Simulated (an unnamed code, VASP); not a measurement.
# PtC: VASP beside the unnamed code

Aim: how closely do two programs agree when they are given the same cell, functional and k mesh? The cell is generated by rule, not measured, and may not be a known phase. The cell is taken from a series of runs on this material, whose earlier steps may have relaxed, scaled, displaced or heated it; both programs get it as it stands.

Main program and level: unnamed code; plane waves, with VASP 6.6.1 beside it; PBEsol.

The structure was built from a prototype and need not be the compound's stable phase.

## 1. The structure

The structure is hexagonal, space group P6_3mc (No. 186). The conventional cell has a = 3.115 Å, b = 3.115 Å, c = 5.187 Å, α = 90.00°, β = 90.00°, γ = 120.00°. Nearest to Pt lie 6 C at 2.19 to 2.24 Å. C has 6 Pt at 2.19 to 2.24 Å nearest. Farther neighbours are not listed.

## 2. VASP: single point, PBEsol, pair 1

A single point takes one fixed geometry, so differences don't come from the geometry; what else differs is listed under the comparison.

Lines of VASP's logs that name or quote its potential files are left out.

File INCAR:

```
SYSTEM = PtC
PREC = Accurate
ENCUT = 600
EDIFF = 1E-06
NELM = 120
ISMEAR = 1
SIGMA = 0.15
LREAL = .FALSE.
ALGO = Normal
GGA = PS
NBANDS = 20
LASPH = .TRUE.
LORBIT = 11
LWAVE = .FALSE.
LCHARG = .FALSE.
ISIF = 2
GGA_COMPAT = .FALSE.
KPAR = 2
```

File POSCAR:

```
PtC
1.0
    3.1153338582     -0.0000030850      0.0000000000
   -1.5576642574      2.6979598050      0.0000000000
    0.0000000000      0.0000000000      5.1866556580
Pt C
2 2
Direct
    0.0000000000      0.0000000000      0.0004748212
    0.0000000000      0.0000000000      0.5004748212
    0.3333333333      0.6666666667      0.2422879014
    0.6666666667      0.3333333333      0.7422879014
```

File KPOINTS:

```
Automatic mesh
0
Gamma
15 15 8
0 0 0
```

PAW data sets: Pt and C (PBE family, release 64).

Run with:

```console
> mpirun -np 2 vasp_std
```

Numbers of over 12 decimals in the logs are rounded to 6 here.

What it wrote:

```text
[banner, memory and clock lines left out]
running    2 mpi-ranks, on    1 nodes
 distrk:  each k-point on    1 cores,    2 groups
 distr:  one band on    1 cores,    1 groups

 POSCAR found type information on POSCAR PtC
 POSCAR found :  2 types and       4 ions
|                                                                             |
|               ----> ADVICE to this user running VASP <----                  |
|                                                                             |
|     You enforced a specific xc type in the INCAR file but a different       |
|     [... a line on the potential file left out ...]
|     I HOPE YOU KNOW WHAT YOU ARE DOING!                                     |
|                                                                             |

 LDA part: xc-table for (Slater+PW92), standard interpolation
 POSCAR, INCAR and KPOINTS ok, starting setup
 FFT: planning ... GRIDC
 FFT: planning ... GRID_SOFT
 FFT: planning ... GRID
 WAVECAR not read
 entering main loop
       N       E                     dE             d eps       ncg     rms          rms(c)
DAV:   1     0.159811231765E+03    0.15981E+03   -0.15835E+04  5424   0.151E+03
DAV:   2    -0.240475749904E+02   -0.18386E+03   -0.17579E+03  6044   0.303E+02
DAV:   3    -0.321078305552E+02   -0.80603E+01   -0.78443E+01  6284   0.599E+01
DAV:   4    -0.322185910094E+02   -0.11076E+00   -0.11059E+00  6136   0.761E+00
DAV:   5    -0.322200603670E+02   -0.14694E-02   -0.14691E-02  6440   0.804E-01    0.320E+01
DAV:   6    -0.290099406377E+02    0.32101E+01   -0.18653E+01  6380   0.369E+01    0.170E+01
DAV:   7    -0.284463127252E+02    0.56363E+00   -0.34926E+00  6140   0.162E+01    0.936E+00
DAV:   8    -0.283639692524E+02    0.82343E-01   -0.24479E-01  6004   0.390E+00    0.165E+00
DAV:   9    -0.283599512366E+02    0.40180E-02   -0.13188E-02  6332   0.902E-01    0.368E-01
DAV:  10    -0.283599201592E+02    0.31077E-04   -0.37632E-03  6048   0.451E-01    0.173E-01
DAV:  11    -0.283598221076E+02    0.98052E-04   -0.33744E-04  6032   0.155E-01    0.248E-02
DAV:  12    -0.283598130442E+02    0.90634E-05   -0.27097E-05  6248   0.348E-02    0.187E-02
DAV:  13    -0.283598127031E+02    0.34115E-06   -0.10401E-06  3448   0.786E-03
   1 F= -.28359813E+02 E0= -.28359083E+02  d E =-.218960E-02
```

From OUTCAR (step 2):

```text
ion  position               nearest neighbor table
   1  0.000  0.000  0.000-   3 2.19   3 2.19   3 2.19   4 2.24   4 2.24   4 2.24   2 2.59   2 2.59

  LATTYP: Found a hexagonal cell.
 ALAT       =     3.1153338582
 C/A-ratio  =     1.6648795584

 Subroutine GETGRP returns: Found 12 space group operations
 (whereof  6 operations were pure point group operations)

The static configuration has the point symmetry C_3v.
 The point group associated with its full space group is C_6v.

 Found    135 irreducible k-points:

   k-points           NKPTS =    135   k-points in BZ     NKDIM =    135   number of bands    NBANDS=     20

   dimension x,y,z NGX =    28 NGY =   28 NGZ =   42
   dimension x,y,z NGXF=    56 NGYF=   56 NGZF=   84

   ENCUT  =  600.0 eV  44.10 Ry    6.64 a.u.   6.22  6.22 10.36*2*pi/ulx,y,z

   NELECT =      28.0000    total number of electrons

 k-points in reciprocal lattice and weights: Automatic mesh
   0.00000000  0.00000000  0.00000000       0.001
   0.06666667 -0.00000000  0.00000000       0.003
   0.13333333 -0.00000000  0.00000000       0.003
   0.20000000  0.00000000  0.00000000       0.003
   0.26666667 -0.00000000  0.00000000       0.003
   0.33333333 -0.00000000  0.00000000       0.003
   0.40000000 -0.00000000  0.00000000       0.003
   0.46666667 -0.00000000  0.00000000       0.003
   0.06666667  0.06666667  0.00000000       0.003
[...]
0.33333333  0.26666667  0.50000000       0.007
   0.33333333  0.33333333  0.50000000       0.001

 average (electrostatic) potential at core
       1 -64.2795       2 -64.2795       3 -45.4446       4 -45.4446

 E-fermi :  10.7239

 k-point     1 :       0.0000    0.0000    0.0000
  band No.  band energies     occupation
    ...
     11       8.6368      2.00000
     12       8.6368      2.00000
     13      10.3610      2.00330
     14      10.4516      2.02773
     15      10.4516      2.02773
     16      11.8195     -0.00000
     17      15.8270      0.00000
     18      15.8270      0.00000
     19      16.7933      0.00000
     20      16.8642      0.00000

 k-point     2 :       0.0667   -0.0000    0.0000
  band No.  band energies     occupation
    ...
     10       6.6249      2.00000
     11       8.4769      2.00000
     12       8.6275      2.00000
     13      10.2899      2.00034
     14      10.5253      2.06827
     15      10.7898      0.32989
     16      11.8053     -0.00000
     17      15.4738      0.00000
     18      15.7080      0.00000
     19      17.0187      0.00000
    ...

 k-point     3 :       0.1333   -0.0000    0.0000
  band No.  band energies     occupation
    ...
     10       6.8337      2.00000
     11       8.2100      2.00000
     12       8.6020      2.00000
     13      10.0240      2.00000
     14      10.6791      1.48096
     15      11.6116     -0.00000
     16      11.7837     -0.00000
     17      14.7997      0.00000
     18      15.4446      0.00000
     19      17.6040      0.00000
    ...

  Total        0.0122276      0.0122276      0.1569917      0.0000000      0.0000000      0.0000000
  in kB        0.4493925      0.4493925      5.7697897      0.0000000      0.0000000      0.0000000
  external PRESSURE =       2.2228582 kB  Pullay stress =       0.0000000 kB

  energy-cutoff  :      600.00
  volume of cell :       43.59
      direct lattice vectors                 reciprocal lattice vectors
     3.115333858 -0.000003085  0.000000000     0.320993068  0.185325010  0.000000000
    -1.557664257  2.697959805  0.000000000     0.000000367  0.370650656  0.000000000
     0.000000000  0.000000000  5.186655658     0.000000000  0.000000000  0.192802466

 POSITION                                       TOTAL-FORCE (eV/Angst)
 -----------------------------------------------------------------------------------
      0.00000      0.00000      0.00246         0.000000     -0.000000      0.198936
      0.00000      0.00000      2.59579        -0.000000      0.000000      0.198936
      0.00000      1.79864      1.25666         0.000000     -0.000000     -0.198936
      1.55767      0.89932      3.84999        -0.000000      0.000000     -0.198936
 -----------------------------------------------------------------------------------
    total drift:                               -0.000000     -0.000000     -0.000126

  FREE ENERGIE OF THE ION-ELECTRON SYSTEM (eV)
  ---------------------------------------------------
  free  energy   TOTEN  =       -28.3598127031 eV

  energy  without entropy=      -28.3576231080  energy(sigma->0) =      -28.35908284

 total charge
# of ion       s       p       d       tot
------------------------------------------
    1        0.683   0.793   8.076   9.552
    2        0.683   0.793   8.076   9.552
    3        0.846   1.377   0.000   2.223
    4        0.846   1.377   0.000   2.223
--------------------------------------------------
tot          3.057   4.340  16.153  23.549

[... 3 further parts left out ...]
```

The run ends at a pressure of 0.22 GPa, with forces up to 0.20 eV/Å.

## 3. The unnamed code: single point, PBEsol, pair 1

The unnamed code runs on its default PAW (the set named soft_2) files.

The same cell, functional, mesh and smearing now go to the unnamed code, which takes its cutoff from its data sets.

File input.yaml:

```yaml
crystal:
  lattice:
    - [3.1153338582, -3.085e-06, 0.0]
    - [-1.5576642574, 2.697959805, 0.0]
    - [0.0, 0.0, 5.186655658]
  atoms:
    - { symbol: Pt, position: [0.0, 0.0, 0.0004748212] }
    - { symbol: Pt, position: [0.0, 0.0, 0.5004748212] }
    - { symbol: C, position: [0.3333333333, 0.6666666667, 0.2422879014] }
    - { symbol: C, position: [0.6666666667, 0.3333333333, 0.7422879014] }
kpoints:
  mp_grid: { grid: [15, 15, 8] }
hamiltonian:
  xc: pbesol
scf:
  occupations: { method: methfessel_paxton, width: 0.15 }
output:
  forces: true
  stress: true
  eigenvalues: true
```

Run with:

```console
> dft run input.yaml --threads 4 --pin off --max-ram 7168MiB --backend cpu --events-out ev --progress --plain --runs-dir out
```

What it wrote:

```text
Engine: dft, x86_64-unknown-linux-gnu
Pseudopotentials: kind: paw
Pseudopotential: Pt, paw, valence charge 18, recommended cutoff 420 eV (normal), Pt.paw
Pseudopotential: C, paw, valence charge 4, recommended cutoff 420 eV (normal), C.paw
Functional definition: PBEsol
  exchange = pbesol_x
  correlation = pbesol_c
Crystal: 4 atoms, lattice volume = 43.594 Å³
Basis set: ecut = 420 eV, 869 PW (Γ), exchange–correlation on 48×48×72 points (8 copies of the dense FFT grid, shifted against one another)
Bands: 27, of which v1, the nominal top of the filled ones, is band 22 counted from 1 (21 counted from 0)
Symmetry: 12 space group operations
Space group: P63mc (ITA 186), of the structure as read, at distance tolerance 3.5e-5 Å
k-points: 135 of 1800 (time reversal used)
Non-local potential: Pt, projectors of the file, l = 0: 3, l = 1: 2, l = 2: 2, l = 3: 1
Non-local potential: C, projectors of the file, l = 0: 2, l = 1: 2, l = 2: 1
PAW form: soft (Blöchl's): semilocal exchange-correlation on the pseudo side does not see the compensation charge
PAW frozen core: Pt, regenerated for the run's functional, and the local potential with it (the file was generated under x = pbe(κ = 0.804, μ = 0.219515), c = pbe(β = 0.066725))
PAW frozen core: C, regenerated for the run's functional, and the local potential with it (the file was generated under x = pbe(κ = 0.804, μ = 0.219515), c = pbe(β = 0.066725))
PAW one-centre angular grid: Pt, 590 points (default); XC on 64 Gauss nodes
PAW one-centre angular grid: C, 110 points (default); XC on 64 Gauss nodes
Initial density: superposition of atomic densities (neutral atoms: chi_scale 0, normalization atom), corrected by the library's trained network
Initial wavefunctions: pseudopotential atomic-orbital guess
Functional: x = pbesol(κ = 0.804, μ = 0.123457), c = pbesol(β = 0.046)
SCF iter   1: F=—  HF=-25256.151579 eV  |F-HF|=—  |Δ(HF+E_count)|=         —  Δρ=8.68e-3  dr2=1.99e-2  ethr=1.77e-3  ⟨swp⟩=5.3  Hψ=14317  notcnv=0
preconditioner: auto → Kerker (q_TF=auto, 2.733 Å⁻¹)  [metal: Δε(μ)=0.007 eV  Ē_g=9.141 eV  σ=0.150 eV  W_gap=0.04  n_scr=22 (ndim 8)  ℏωp=29.8 eV  f_vac=0.000  D(μ)=2.60/eV (n_scr^D=22)]
SCF iter   2: F=—  HF=-25256.148817 eV  |F-HF|=—  |Δ(HF+E_count)|=   2.76e-3  S|Δr|=    0.00e0  Δρ=4.54e-3  dr2=5.71e-3  ethr=4.52e-5  ⟨swp⟩=2.0  Hψ=5567  notcnv=0
SCF iter   3: F=—  HF=-25256.147194 eV  |F-HF|=—  |Δ(HF+E_count)|=   1.62e-3  S|Δr|=    0.00e0  Δρ=7.33e-4  dr2=2.42e-4  ethr=1.30e-5  ⟨swp⟩=2.0  Hψ=5435  notcnv=0
SCF iter   4: F=—  HF=-25256.147151 eV  |F-HF|=—  |Δ(HF+E_count)|=   4.30e-5  S|Δr|=    0.00e0  Δρ=1.80e-4  dr2=1.22e-5  ethr=5.50e-7  ⟨swp⟩=2.0  Hψ=5298  notcnv=0
SCF iter   5: F=—  HF=-25256.147142 eV  |F-HF|=—  |Δ(HF+E_count)|=   9.56e-6  S|Δr|=    0.00e0  Δρ=4.47e-5  dr2=9.16e-7  ethr=2.78e-8  ⟨swp⟩=1.6  Hψ=4126  notcnv=0
SCF iter   6: F=-25256.147142 eV  HF=-25256.147142 eV  |F-HF|=2.63e-9  |Δ(HF+E_count)|=   2.24e-7  S|Δr|=    0.00e0  Δρ=8.07e-6  dr2=1.89e-8  ethr=2.27e-10  ⟨swp⟩=7.3  Hψ=15499  notcnv=0
SCF 1 converged in 6 iterations: F = -25256.147142 eV  dr2 = 1.89e-8
  greatest PAW one-centre occupation: 1.000 electrons in one spin orbital (limit 2), on the Pt atom at site 1 (counted from 0), in its partial waves of l = 0
SCF converged after 6 iterations
Stability not checked: this state was not tested for a lower state beside it, because cold or Methfessel-Paxton smearing, or corrected tetrahedra, fill the levels in a way that the test cannot read (fill_not_monotonic; see scf.lower_state_search)
Free energy (F): -25256.147142 eV
Harris-Foulkes:  -25256.147142 eV  (|F-HF|=2.63e-9)
Internal energy: -25256.144954 eV  (E = F + TS)
E sigma→0 (E₀):  -25256.146595 eV
Entropy (-TS):   -0.002188 eV (-0.547 meV/atom)
Fermi energy:    20.029661 eV
--- Per-component energies (eV) ---
  E_band       = -320.787399
  E_kinetic    = 1446.424890
  E_local      = -3522.459708  (includes V_loc(G=0)·N_el)
  E_nonlocal   = 457.386736
  E_hartree    = 1306.599978
  E_xc         = -615.153212
  E_vxc        = -722.363814  (∫ρ·V_xc dr)
  E_paw        = -18821.316466  (= ΣΔE_a)
  E_vpaw       = -592.971224  (= ΣTr[D̂ρ^β])
  E_aug_tail   = 0.000478  (compensation charges beyond the density's cutoff)
  E_ewald      = -5508.243815
  E_core_change = 0.616163  (= ΣΔE_core)
  E_smearing   = -0.002188  (= −TS)
  E_closure    = 0.000000  (closes the sum)
  Σ components = -25256.147142   (vs F -25256.147142, Δ=0.00e0)
--- Forces (eV/Å), atoms counted from 1 ---
  atom   1  Pt    -0.00000000    -0.00000000     0.20285013
  atom   2  Pt    -0.00000000     0.00000000     0.20285013
  atom   3  C      0.00000000    -0.00000000    -0.20284291
  atom   4  C     -0.00000000     0.00000000    -0.20284291
  max |Σ_I F_I| component: 1.44e-5 eV/Å
--- Stress (GPa, compression-positive) ---
       -0.003803      -0.000000      -0.000000
       -0.000000      -0.003803      -0.000000
       -0.000000      -0.000000       0.614359
  P = ⅓ Tr σ = 0.2023 GPa (2.023 kbar)
--- Band table (eV; the first three rows and the last of 135) ---
  k-point 0: bands = [... 18 lower, 17.9449, 17.9449, 19.6541, 19.7544, 19.7544, 21.1367, 25.1264, 25.1264, ... 1 higher]
  k-point 1: bands = [... 18 lower, 17.6830, 17.6830, 19.4492, 20.1466, 20.1466, 20.7248, 24.9605, 24.9605, ... 1 higher]
  k-point 2: bands = [... 18 lower, 17.2013, 17.2013, 18.9645, 19.8163, 20.9738, 20.9738, 24.4884, 24.4884, ... 1 higher]
  k-point 134: bands = [... 18 lower, 17.4901, 17.4901, 19.7177, 19.7177, 19.9445, 19.9445, 24.8274, 24.8274, ... 1 higher]
```

Wall time 2.1 s (4 threads of Intel Xeon 6975P-C (Granite Rapids), shared host).

Reading the cycles: dr2 is the Hartree energy of the density residual (eV), the measure of convergence; HF is the Harris–Foulkes estimate of the energy, which meets the free energy F at convergence.

The run ends at a pressure of 0.20 GPa, with forces up to 0.20 eV/Å.

## 4. Comparison

Known differences besides the potentials themselves: the data sets hold 44 valence electrons in the unnamed code (on its default PAW (the set named soft_2) files) and 28 in VASP; the cutoff is 420 eV in the unnamed code and 600 eV in VASP; the unnamed code makes its cores anew for this functional, VASP keeps those of its PBE data sets. Total energies have different zeros and are not compared.

Both answers:

```csv
quantity,unnamed code,VASP,difference
pressure (GPa),0.20,0.22,-0.02
```

Forces (eV/Å; atoms numbered as in POSCAR):

| atom | unnamed code x, y, z | VASP x, y, z |
| --- | --- | --- |
| Pt1 | 0.000, 0.000, 0.203 | 0.000, 0.000, 0.199 |
| Pt2 | 0.000, 0.000, 0.203 | 0.000, 0.000, 0.199 |
| C3 | 0.000, 0.000, -0.203 | 0.000, 0.000, -0.199 |
| C4 | 0.000, 0.000, -0.203 | 0.000, 0.000, -0.199 |

The forces differ by 2.3 meV/Å r.m.s., which is 2.0 % of the r.m.s. force of 0.115 eV/Å (both taken over all components).

## 5. The unnamed code: single point, PBEsol, pair 2

A single point takes one fixed geometry, so differences don't come from the geometry; what else differs is listed under the comparison.

The cell is taken from a series of runs on this material, whose earlier steps may have relaxed, scaled, displaced or heated it; both programs get it as it stands.

input.yaml, the sections that differ from step 3:

```yaml
crystal:
  lattice:
    - [3.1153338582, -3.085e-06, 0.0]
    - [-1.5576642574, 2.697959805, 0.0]
    - [0.0, 0.0, 5.186655658]
  atoms:
    - { symbol: Pt, position: [0.0, 0.0, 0.0009496424] }
    - { symbol: Pt, position: [0.0, 0.0, 0.5009496424] }
    - { symbol: C, position: [0.3333333333, 0.6666666667, 0.2345758027] }
    - { symbol: C, position: [0.6666666667, 0.3333333333, 0.7345758027] }
# kpoints, hamiltonian, scf, output: as in step 3
```

What it wrote:

```text
[...]
Crystal: 4 atoms, lattice volume = 43.594 Å³
Basis set: ecut = 420 eV, 869 PW (Γ), exchange–correlation on 48×48×72 points (8 copies of the dense FFT grid, shifted against one another)
Bands: 27, of which v1, the nominal top of the filled ones, is band 22 counted from 1 (21 counted from 0)
Symmetry: 12 space group operations
[...]
k-points: 135 of 1800 (time reversal used)
[...]
k-point 0: bands = [... 18 lower, 17.9214, 17.9214, 19.7189, 19.8603, 19.8603, 21.1563, 25.1511, 25.1511, ... 1 higher]
  k-point 1: bands = [... 18 lower, 17.6732, 17.6732, 19.5126, 20.2331, 20.2331, 20.7465, 24.9863, 24.9863, ... 1 higher]
  k-point 2: bands = [... 18 lower, 17.2000, 17.2000, 19.0252, 19.8440, 21.0386, 21.0386, 24.5173, 24.5173, ... 1 higher]
  k-point 134: bands = [... 18 lower, 17.4627, 17.4627, 19.6194, 19.6194, 20.0391, 20.0391, 24.7882, 24.7882, ... 1 higher]
[key lines of the parts left out:]
SCF converged after 6 iterations
Free energy (F): -25256.171941 eV
Fermi energy:    20.058172 eV
P = ⅓ Tr σ = 0.7708 GPa (7.708 kbar)
```

The job ended after 2.5 s (4 threads of Intel Xeon 6975P-C (Granite Rapids), shared host).

The run ends at a pressure of 0.77 GPa, with forces up to 0.37 eV/Å.

## 6. VASP: single point, PBEsol, pair 2

The same cell, functional, mesh and smearing now go to VASP, with its own data sets.

INCAR is that of step 2.

File POSCAR:

```
PtC
1.0
    3.1153338582     -0.0000030850      0.0000000000
   -1.5576642574      2.6979598050      0.0000000000
    0.0000000000      0.0000000000      5.1866556580
Pt C
2 2
Direct
    0.0000000000      0.0000000000      0.0009496424
    0.0000000000      0.0000000000      0.5009496424
    0.3333333333      0.6666666667      0.2345758027
    0.6666666667      0.3333333333      0.7345758027
```

KPOINTS is that of step 2.

Run with:

```console
> mpirun -np 2 vasp_std
```

What it wrote:

```text
[banner, memory and clock lines left out]
running    2 mpi-ranks, on    1 nodes
[...]
[... a notice as in an earlier step ...]

 LDA part: xc-table for (Slater+PW92), standard interpolation
 POSCAR, INCAR and KPOINTS ok, starting setup
[...]
entering main loop
       N       E                     dE             d eps       ncg     rms          rms(c)
DAV:   1     0.159999743221E+03    0.16000E+03   -0.15834E+04  5416   0.151E+03
DAV:   2    -0.240921370035E+02   -0.18409E+03   -0.17602E+03  6044   0.303E+02
DAV:   3    -0.321427328230E+02   -0.80506E+01   -0.78438E+01  6332   0.600E+01
DAV:   4    -0.322511197486E+02   -0.10839E+00   -0.10824E+00  6100   0.755E+00
[...]
DAV:  11    -0.283841006093E+02    0.76562E-04   -0.27830E-04  5992   0.142E-01    0.235E-02
DAV:  12    -0.283840924105E+02    0.81988E-05   -0.24161E-05  6276   0.323E-02    0.180E-02
DAV:  13    -0.283840920257E+02    0.38484E-06   -0.11265E-06  3464   0.818E-03
   1 F= -.28384092E+02 E0= -.28383370E+02  d E =-.216693E-02
```

Hardware: 2 MPI ranks of Intel Xeon Platinum 8488C (Sapphire Rapids), shared host.

Parts of OUTCAR (step 6):

```text
  Total        0.0026698      0.0026698      0.6519609      0.0000000     -0.0000000      0.0000000
  in kB        0.0981198      0.0981198     23.9609968      0.0000000     -0.0000000      0.0000000
  external PRESSURE =       8.0524121 kB  Pullay stress =       0.0000000 kB

 POSITION                                       TOTAL-FORCE (eV/Angst)
 -----------------------------------------------------------------------------------
      0.00000      0.00000      0.00493         0.000000     -0.000000      0.362330
      0.00000      0.00000      2.59825        -0.000000      0.000000      0.362330
      0.00000      1.79864      1.21666        -0.000000      0.000000     -0.362330
      1.55767      0.89932      3.80999         0.000000     -0.000000     -0.362330
 -----------------------------------------------------------------------------------
    total drift:                               -0.000000     -0.000000     -0.000121

  FREE ENERGIE OF THE ION-ELECTRON SYSTEM (eV)
  ---------------------------------------------------
  free  energy   TOTEN  =       -28.3840920257 eV

  energy  without entropy=      -28.3819250999  energy(sigma->0) =      -28.38336972

[... 2 parts as in an earlier step ...]

[... 1 further part left out ...]
[key lines of the parts left out:]
E-fermi :  10.7526
```

The run ends at a pressure of 0.81 GPa, with forces up to 0.36 eV/Å.

(Continued in part 2 of 2.)

[Lines on the potential files, build, host, timing and source positions are cut from VASP's logs without a mark.]

[Logs are printed without paths, hosts, clocks, repeated set-up lines and the standing remarks that a program may print on its own settings, such as how far it seeks lower states.]

[Hosts, paths, dates, database ids (printed as entryN), source tags and the programs' standing remarks are cut or masked in the printed files.]

[VASP runs that did not converge can be left out without a line of their own.]
